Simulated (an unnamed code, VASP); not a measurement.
# Ge3F2 in two plane-wave programs, part 2 of 2

One calculation is typed for both programs; each brings its own data sets. How far apart do they land? The cell is taken from a series of runs on this material, whose earlier steps may have relaxed, scaled, displaced or heated it; both programs get it as it stands.

VASP 6.6.1 and the unnamed code.

So far: Starting point; VASP: single point, PBEsol, spin-orbit coupling.

### 3. The unnamed code: single point, PBEsol, spin-orbit coupling

Level of this step: the unnamed code beside VASP: Kohn-Sham DFT, plane waves, PBEsol, spin-orbit coupling (unnamed code).

The unnamed code runs on its PAW fully relativistic soft_1 files.

The same cell, functional, mesh and smearing now go to the unnamed code, which takes its cutoff from its data sets.

The input, input.yaml:

```yaml
crystal:
  lattice:
    - [4.000810168, 0.0, 0.0]
    - [0.0, 5.658, 0.0]
    - [0.0, 0.0, 36.8]
  atoms:
    - { symbol: Ge, position: [0.0, 0.0031341128, 0.4458517281] }
    - { symbol: Ge, position: [0.0, 0.7493803981, 0.5] }
    - { symbol: Ge, position: [0.5, 0.5006196019, 0.5] }
    - { symbol: Ge, position: [0.5, 0.2468658872, 0.4458517281] }
    - { symbol: Ge, position: [0.0, 0.0031341128, 0.5541482719] }
    - { symbol: Ge, position: [0.5, 0.2468658872, 0.5541482719] }
    - { symbol: F, position: [0.0, 0.8189139309, 0.4079086255] }
    - { symbol: F, position: [0.5, 0.4310860691, 0.4079086255] }
    - { symbol: F, position: [0.0, 0.8189139309, 0.5920913745] }
    - { symbol: F, position: [0.5, 0.4310860691, 0.5920913745] }
  periodic: [true, true, false]
kpoints:
  mp_grid: { grid: [6, 4, 1] }
  band_path:
    path:
      - [0.0, 0.0, 0.0]
      - [0.5, 0.0, 0.0]
      - [0.5, 0.5, 0.0]
      - [0.0, 0.5, 0.0]
      - [0.0, 0.35, 0.0]
      - [0.0, 0.1, 0.0]
    npoints: 1
hamiltonian:
  xc: pbesol
  pseudopotentials: { kind: paw_fr, paw: { folder: soft_1 }, xc_functional: pbe }
scf:
  occupations: { method: fermi_dirac, width: 0.02 }
  n_extra_bands: 14
magnetization:
  noncollinear: true
  spin_orbit: true
output:
  eigenvalues: true
  forces: true
  stress: true
  write_density: true
  write_potential: true
  elf: true
  volumetric_format: npy
```

Command:

```bash
$ dft run input.yaml --threads 3 --pin off --max-ram 92160MiB --backend cuda --events-out ev --progress --plain --runs-dir out --devices 1 --max-vram 13GiB
```

Numbers of over 12 decimals in the logs are rounded to 6 here.

The program printed:

```text
scf.n_extra_bands = 14 over 112 filled bands (N_el = 112.0): the run solves 126 bands
GPUs: using 1 of 1 available (devices: 1).
Engine: dft, x86_64-unknown-linux-gnu
Pseudopotentials: kind: paw_fr
Pseudopotential: Ge, paw, valence charge 14, recommended cutoff 420 eV (normal), soft_1/Ge.paw
Pseudopotential: F, paw, valence charge 7, recommended cutoff 420 eV (normal), soft_1/F.paw
Functional definition: PBEsol
  exchange = pbesol_x
  correlation = pbesol_c
non-collinear run that drives no moment, with spin-orbit: no starting moment large enough to seed its density (crystal.atoms[].spin), no starting occupations that ask for one, no magnetisation constraint and no magnetic field, so the semilocal B_xc is pinned to zero
device memory: the entry about to start is reckoned to put 10.6 GiB on a device that reports 15.9 GiB free (of which the cap on the GPU budget leaves the run 13.0 GiB)
GPU FFT provider: cuFFT
GPU libraries: cuBLAS 13.8.2, cuFFT 12.4.0, cuSOLVER 12.3.4
Crystal: 10 atoms, lattice volume = 833.026 Å³
Basis set: ecut = 420 eV, 16365 PW (Γ), exchange–correlation on 54×80×500 points (8 copies of the dense FFT grid, shifted against one another)
Bands: 126, of which v1, the nominal top of the filled ones, is band 112 counted from 1 (111 counted from 0)
Symmetry: 8 space group operations + 8 with time reversal
Magnetic group: BNS 51.290 (UNI 388), of the structure as read, at distance tolerance 9.4e-5 Å
k-points: 12 of 24
Projection manifold: j_resolved (fully-relativistic pseudo-atomic orbitals)
Non-local potential: Ge, projectors of the file, resolved by j, l = 0: 2, l = 1: 4, l = 2: 6, l = 3: 2
Non-local potential: F, projectors of the file, resolved by j, l = 0: 2, l = 1: 4, l = 2: 2
PAW form: soft (Blöchl's): semilocal exchange-correlation on the pseudo side does not see the compensation charge
PAW frozen core: Ge, regenerated for the run's functional, and the local potential with it (the file was generated under x = pbe(κ = 0.804, μ = 0.219515), c = pbe(β = 0.066725))
PAW frozen core: F, regenerated for the run's functional, and the local potential with it (the file was generated under x = pbe(κ = 0.804, μ = 0.219515), c = pbe(β = 0.066725))
PAW one-centre angular grid: Ge, 590 points (default); XC on 64 Gauss nodes
PAW one-centre angular grid: F, 110 points (default); XC on 64 Gauss nodes
Initial density: superposition of atomic densities (neutral atoms: chi_scale 0, normalization atom)
Initial wavefunctions: pseudopotential atomic-orbital guess
GPU buffer pool allocated for 270000 grid points (all kernels)
GPU transforms: local potential and band sums: pruned to the plane-wave sphere, on 27×40×250
Functional: x = pbesol(κ = 0.804, μ = 0.123457), c = pbesol(β = 0.046)
SCF iter   1: F=—  HF=-28725.430678 eV  |F-HF|=—  |Δ(HF+E_count)|=         —  Δρ=3.64e-2  dr2=1.09e1  dr2_m=0.00e0 (ungated)  ethr=3.10e-3  |M|=0.00e0 ∫|m|=0.00e0 μB  |m|>n=0.0e0 m-floor=0.0e0 τ_xc=0.0e0  β_m=0.30  ⟨swp⟩=8.4  Hψ=4371  notcnv=0  defer=10
preconditioner: auto → Resta (q_TF=auto, 1.953 Å⁻¹)  ε∞=1.5  [insulator: Δε(μ)=0.507 eV  Ē_g=20.121 eV  σ=0.020 eV  W_gap=1.00  n_scr=98 (ndim 8)  ℏωp=13.6 eV  f_vac=0.752  D(μ)=0.00/eV (n_scr^D=0)  ε∞_Penn≈1.5  vacuum switching on, ρ_ref=2.9e-2 e/Å³]
spin=Noncollinear: Resta preconditioning applied to the charge; magnetization (m_x, m_y, m_z) channels mix plain (no charge-response kernel on spin).
SCF iter   2: F=—  HF=-28722.877814 eV  |F-HF|=—  |Δ(HF+E_count)|=    2.55e0  Δρ=1.69e-2  dr2=1.34e0  dr2_m=0.00e0 (ungated)  ethr=3.10e-3  |M|=0.00e0 ∫|m|=0.00e0 μB  |m|>n=0.0e0 m-floor=0.0e0 τ_xc=0.0e0  β_m=0.34  ⟨swp⟩=3.7  Hψ=1296  notcnv=0  defer=98
SCF iter   3: F=—  HF=-28722.706965 eV  |F-HF|=—  |Δ(HF+E_count)|=   1.71e-1  Δρ=1.05e-2  dr2=4.70e-1  dr2_m=0.00e0 (ungated)  ethr=1.20e-3  |M|=0.00e0 ∫|m|=0.00e0 μB  |m|>n=0.0e0 m-floor=0.0e0 τ_xc=0.0e0  β_m=0.54  ⟨swp⟩=2.2  Hψ=957  notcnv=0  defer=98
SCF iter   4: F=—  HF=-28722.662335 eV  |F-HF|=—  |Δ(HF+E_count)|=   4.46e-2  Δρ=1.63e-3  dr2=3.96e-2  dr2_m=0.00e0 (ungated)  ethr=4.19e-4  |M|=0.00e0 ∫|m|=0.00e0 μB  |m|>n=0.0e0 m-floor=0.0e0 τ_xc=0.0e0  β_m=0.50  ⟨swp⟩=4.0  Hψ=1700  notcnv=0  defer=98
SCF iter   5: F=—  HF=-28722.655932 eV  |F-HF|=—  |Δ(HF+E_count)|=   6.40e-3  Δρ=5.52e-4  dr2=1.60e-3  dr2_m=0.00e0 (ungated)  ethr=3.54e-5  |M|=0.00e0 ∫|m|=0.00e0 μB  |m|>n=0.0e0 m-floor=0.0e0 τ_xc=0.0e0  β_m=0.59  ⟨swp⟩=4.6  Hψ=1594  notcnv=0  defer=98
SCF iter   6: F=—  HF=-28722.656071 eV  |F-HF|=—  |Δ(HF+E_count)|=   1.39e-4  Δρ=1.41e-4  dr2=1.19e-4  dr2_m=0.00e0 (ungated)  ethr=1.43e-6  |M|=0.00e0 ∫|m|=0.00e0 μB  |m|>n=0.0e0 m-floor=0.0e0 τ_xc=0.0e0  β_m=0.62  ⟨swp⟩=2.8  Hψ=1516  notcnv=0  defer=98
SCF iter   7: F=—  HF=-28722.656041 eV  |F-HF|=—  |Δ(HF+E_count)|=   3.04e-5  Δρ=3.65e-5  dr2=6.58e-6  dr2_m=0.00e0 (ungated)  ethr=1.06e-7  |M|=0.00e0 ∫|m|=0.00e0 μB  |m|>n=0.0e0 m-floor=0.0e0 τ_xc=0.0e0  β_m=0.62  ⟨swp⟩=3.0  Hψ=1530  notcnv=0  defer=98
[...]
SCF converged after 9 iterations
Magnetization: |M| = 0.0000 μB,  M = (+0.0000, +0.0000, +0.0000) μB
Absolute magnetization: 0.0000 μB (∫|m|)
  site 0: m = (+0.0000, +0.0000, +0.0000) μB, |m| = 0.0000 μB  (R = 0.72 Å)
  site 1: m = (+0.0000, +0.0000, +0.0000) μB, |m| = 0.0000 μB  (R = 1.01 Å)
  site 2: m = (+0.0000, +0.0000, +0.0000) μB, |m| = 0.0000 μB  (R = 1.01 Å)
  site 3: m = (+0.0000, +0.0000, +0.0000) μB, |m| = 0.0000 μB  (R = 0.72 Å)
  site 4: m = (+0.0000, +0.0000, +0.0000) μB, |m| = 0.0000 μB  (R = 0.72 Å)
  site 5: m = (+0.0000, +0.0000, +0.0000) μB, |m| = 0.0000 μB  (R = 0.72 Å)
  site 6: m = (+0.0000, +0.0000, +0.0000) μB, |m| = 0.0000 μB  (R = 0.72 Å)
  site 7: m = (+0.0000, +0.0000, +0.0000) μB, |m| = 0.0000 μB  (R = 0.72 Å)
  site 8: m = (+0.0000, +0.0000, +0.0000) μB, |m| = 0.0000 μB  (R = 0.72 Å)
  site 9: m = (+0.0000, +0.0000, +0.0000) μB, |m| = 0.0000 μB  (R = 0.72 Å)
Free energy (F): -28722.656268 eV
Harris-Foulkes:  -28722.656268 eV  (|F-HF|=2.78e-8)
Internal energy: -28722.656268 eV  (E = F + TS)
E sigma→0 (E₀):  -28722.656268 eV
Entropy (-TS):   -0.000000 eV (-0.000 meV/atom)
Fermi energy:    -6.492292 eV
--- Per-component energies (eV) ---
  E_band       = -2655.810756
  E_kinetic    = 1341.980407
  E_local      = -348733.912823  (includes V_loc(G=0)·N_el)
  E_nonlocal   = 1673.802588
  E_hartree    = 172945.271495
  E_xc         = -725.684506
  E_vxc        = -776.856194  (∫ρ·V_xc dr)
  E_paw        = -12634.114265  (= ΣΔE_a)
  E_vpaw       = -2051.381833  (= ΣTr[D̂ρ^β])
  E_aug_tail   = 0.002903  (compensation charges beyond the density's cutoff)
  E_ewald      = 157404.302163
  E_core_change = 5.695769  (= ΣΔE_core)
  E_smearing   = -0.000000  (= −TS)
  E_closure    = 0.000000  (closes the sum)
  Σ components = -28722.656268   (vs F -28722.656268, Δ=0.00e0)
--- Forces (eV/Å), atoms counted from 1 ---
  atom   1  Ge    -0.00000000    -0.00376049     0.00151993
  atom   2  Ge    -0.00000000     0.00370753     0.00000000
  atom   3  Ge     0.00000000    -0.00370753    -0.00000000
  atom   4  Ge     0.00000000     0.00376049     0.00151993
  atom   5  Ge    -0.00000000    -0.00376049    -0.00151993
  atom   6  Ge     0.00000000     0.00376049    -0.00151993
  atom   7  F     -0.00000000    -0.00006652    -0.00102125
  atom   8  F      0.00000000     0.00006652    -0.00102125
  atom   9  F     -0.00000000    -0.00006652     0.00102125
  atom  10  F      0.00000000     0.00006652     0.00102125
  max |Σ_I F_I| component: 8.67e-19 eV/Å
--- 2D stress c σ (N/m, compression-positive) ---
        2.452804      -0.000000       0.000000
       -0.000000       0.629640       0.000000
        0.000000       0.000000       0.000000
  P = ½ c Tr σ = 1.5412 N/m
--- Band table (eV; the first three rows and the last of 12) ---
  k-point 0: bands = [... 108 lower, -7.5468, -7.5468, -6.7887, -6.7887, -5.8429, -5.8429, -5.5649, -5.5649, ... 10 higher]
  k-point 1: bands = [... 108 lower, -7.5058, -7.5058, -7.2594, -7.2594, -6.1742, -6.1742, -5.2416, -5.2416, ... 10 higher]
  k-point 2: bands = [... 108 lower, -7.6376, -7.6376, -7.4523, -7.4523, -6.1734, -6.1734, -5.5417, -5.5417, ... 10 higher]
  k-point 11: bands = [... 108 lower, -8.6862, -8.6862, -8.6862, -8.6862, -5.2581, -5.2581, -5.2581, -5.2581, ... 10 higher]
```

Wall time 12 s (1 × NVIDIA H100 80GB HBM3 (shared by up to 6 runs) with 3 threads of AMD EPYC 7R13 (Zen 3), shared host); peak memory 2.3 GiB.

### 4. Differences

Known differences besides the potentials themselves: spin-orbit coupling enters by fully relativistic files in the unnamed code and inside the spheres in VASP; the unnamed code cuts the interaction across the vacuum, VASP repeats the sheet with a dipole correction (LDIPOL); the cutoff is 420 eV in the unnamed code and 520 eV in VASP; the unnamed code makes its cores anew for this functional, VASP keeps those of its PBE data sets. Total energies have different zeros and are not compared.

Both answers:

| quantity | unnamed code | VASP | difference |
| --- | --- | --- | --- |
| gap on the k mesh (eV) | 0.615 | 0.615 | -0.001 |

Forces (eV/Å; atoms numbered as in POSCAR):

| atom | unnamed code x, y, z | VASP x, y, z |
| --- | --- | --- |
| Ge1 | 0.000, -0.004, 0.002 | 0.000, 0.055, 0.073 |
| Ge2 | 0.000, 0.004, 0.000 | 0.000, 0.000, 0.000 |
| Ge3 | 0.000, -0.004, 0.000 | 0.000, 0.000, 0.000 |
| Ge4 | 0.000, 0.004, 0.002 | 0.000, -0.055, 0.073 |
| Ge5 | 0.000, -0.004, -0.002 | 0.000, 0.055, -0.073 |
| Ge6 | 0.000, 0.004, -0.002 | 0.000, -0.055, -0.073 |
| F7 | 0.000, 0.000, -0.001 | 0.000, -0.056, -0.073 |
| F8 | 0.000, 0.000, -0.001 | 0.000, 0.056, -0.073 |
| F9 | 0.000, 0.000, 0.001 | 0.000, -0.056, 0.073 |
| F10 | 0.000, 0.000, 0.001 | 0.000, 0.056, 0.073 |

The forces differ by 48 meV/Å r.m.s., where the r.m.s. force is 0.002 eV/Å in the unnamed code and 0.047 eV/Å in VASP: the atoms lie near their places of rest in the unnamed code, so a percentage would say little (all taken over all components). A gap on the mesh is an upper bound, since the band edges may lie between its points. Where the cell holds vacuum, a pressure given here is an average over it and none of the material.

### 5. Summary of results

```yaml
r_m_s_force_difference_single_point_pbesol_spin_orbit_coupling: 48 meV/Å
```

**Reading.** The r.m.s. force difference is 48 meV/Å (single point, PBEsol, spin-orbit coupling), beyond the 12 meV/Å picked in this series as the mark of a large difference. What causes the difference of the single point, PBEsol, spin-orbit coupling pair stays open here. Such differences can come from data sets, numerical settings and the points named under the comparisons, not from the functional's error against experiment.

[Lines on the potential files, build, host, timing and source positions are cut from VASP's logs without a mark.]

[Logs are printed without paths, hosts, clocks, repeated set-up lines and the standing remarks that a program may print on its own settings, such as how far it seeks lower states.]

[Hosts, paths, dates, database ids (printed as entryN), source tags and the programs' standing remarks are cut or masked in the printed files.]

[VASP runs that did not converge can be left out without a line of their own.]
